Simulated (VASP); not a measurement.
A convergence study with VASP on HfN (rock salt): one setting is varied, all else stays as given below, so the limit is that of these other settings.

```yaml
crystal:
  lattice:
    - [0.00000, 2.26000, 2.26000]
    - [2.26000, 0.00000, 2.26000]
    - [2.26000, 2.26000, 0.00000]
  atoms:
    - { symbol: Hf, position: [0.00000, 0.00000, 0.00000] }
    - { symbol: N, position: [0.50000, 0.50000, 0.50000] }
```

The numbers are results of PBEsol GGA, VASP's PBE PAW potentials (set 64) (plane waves; VASP), not measurements. The tightest run used: 700 eV cut-off, 24×24×24 Γ-centred mesh, first-order Methfessel-Paxton smearing of 0.10 eV, potentials Hf_pv N.

| setting | E (eV/atom) | pressure (GPa) | irreducible k-points |
|---|---|---|---|
| 2×2×2 mesh | -11.4329 | -5.28 | 3 |
| 3×3×3 mesh | -11.3825 | -3.53 | 4 |
| 4×4×4 mesh | -11.4928 | -5.42 | 8 |
| 5×5×5 mesh | -11.5020 | -5.79 | 10 |
| 6×6×6 mesh | -11.5148 | -5.81 | 16 |
| 7×7×7 mesh | -11.4858 | -5.41 | 20 |
| 8×8×8 mesh | -11.4879 | -5.41 | 29 |
| 9×9×9 mesh | -11.4989 | -5.65 | 35 |
| 10×10×10 mesh | -11.4921 | -5.63 | 47 |
| 11×11×11 mesh | -11.4927 | -5.59 | 56 |
| 12×12×12 mesh | -11.5003 | -5.76 | 72 |

### Question
These are the cheaper rows. Estimate the results at 24×24×24 mesh, and how far the last row shown lies from them.

### Answer

```json
[
 {"quantity": "E (eV/atom)", "tightest run": "-11.4958", "last row shown is off by": "-0.0045"},
 {"quantity": "pressure (GPa)", "tightest run": "-5.67", "last row shown is off by": "-0.09"}
]
```

The compound is HfN in the rock salt structure. The cell was not relaxed at this level. The electron count is odd and the run is not spin-polarised, which forces a metal.
